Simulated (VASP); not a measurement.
A run of VASP 6.6.1 is set up as follows.

The input INCAR:

```
  ALGO = Fast
  EDIFF = 1E-6
  ENCUT = 520
  GGA = PE
  ISIF = 2
  ISMEAR = 0
  LASPH = True
  LCHARG = False
  LREAL = False
  LWAVE = False
  NBANDS = 54
  NELM = 100
  PREC = Accurate
  SIGMA = 0.1
```

Contents of KPOINTS:

```
k-points
0
Gamma
  3 2 3
```

Contents of POSCAR:

```
CaSc7
1.0
   -2.3505730000      4.5562170000      2.2707450000
    4.6523830000     -0.0364410000      4.5656080000
    2.2535640000      4.4956490000     -2.2466170000
Sc Ca
7 1
Direct
    1.0045156767      0.9586082155      0.0752230077
    0.9321476968      0.5044474601      0.0816668266
    0.4742297368      0.4592426538      0.5081563692
    0.4731487613      0.8376623268      0.0359478294
    0.4817638665      0.0012137353      0.5419670244
    0.0211667146      0.2878521093      0.5243332996
    0.0503056680      0.7670374746      0.5178153528
    0.5293615555      0.2538230974      0.0143726632
```

Potentials or basis: VASP PAW PBE potentials, release 64 (Sc_sv, Ca_sv).

The run is started by

```sh
$ cat potpaw_PBE.64/Sc_sv/POTCAR potpaw_PBE.64/Ca_sv/POTCAR > POTCAR
$ mpirun -np 1 vasp_std > vasp.out
```

Task: Estimate the band gap on the k mesh.

Result: None (metal or under the smearing width).

Task: Estimate the largest force.

Result: 3.205 eV/Å.

Task: Estimate the pressure.

Result: 6.9 GPa.

Forces in eV/Å, atoms in the order of the input:
```
Sc   1.227 -1.292  1.229
Sc  -0.695  0.621  1.805
Sc   1.791  1.138  0.988
Sc  -2.633  0.621 -1.719
Sc  -0.676  0.245  0.569
Sc  -0.454 -0.537 -1.441
Sc   0.723  0.138 -1.818
Ca   0.717 -0.934  0.387
```

Caveat: the k mesh is coarse (spacing up to 0.48 Å⁻¹), so the values aren't converged.

The PBE single point behind this (8 atoms in its input) took 6.7 min of wall time on one MPI rank of Intel Xeon Platinum 8488C (Sapphire Rapids). The host was shared, so the time is rough.
